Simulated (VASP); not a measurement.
**VASP inputs for SnC (rocksalt)**

INCAR

```
EDIFFG = -5E-3
ISIF = 3
LREAL = .FALSE.
PREC = Accurate
ENCUT = 600
GGA = PS
NELM = 120
ISMEAR = -1
NSW = 40
LCHARG = .FALSE.
EDIFF = 1E-7
LWAVE = .FALSE.
LASPH = .TRUE.
SIGMA = 0.02
IBRION = 2
NBANDS = 16
```

KPOINTS

```
KPOINTS created by Atomic Simulation Environment
0
Gamma
8 8 8
0 0 0
```

POSCAR

```
Sn C
 1.0000000000000000
     0.0000000000000000    2.3940888659650459    2.3940888659650459
     2.3940888659650459    0.0000000000000000    2.3940888659650459
     2.3940888659650459    2.3940888659650459    0.0000000000000000
 Sn  C
   1   1
Cartesian
  0.0000000000000000  0.0000000000000000  0.0000000000000000
  2.3940888659650459  2.3940888659650459  2.3940888659650459
```

VASP ran with the recommended PBE PAW datasets (18 valence electrons in the cell).

Question: Predict the results.

Answer: relaxed cell vector lengths 3.349, 3.349, 3.349 Å; relaxed cell volume 26.56 Å³.

Time and hardware: the PBEsol relaxation behind this (2 atoms in its input) needed 8 s of wall time on one MPI rank of Intel Xeon 6975P-C. Command: `mpirun -np 1 vasp_std`. The host was shared, so the time is rough.
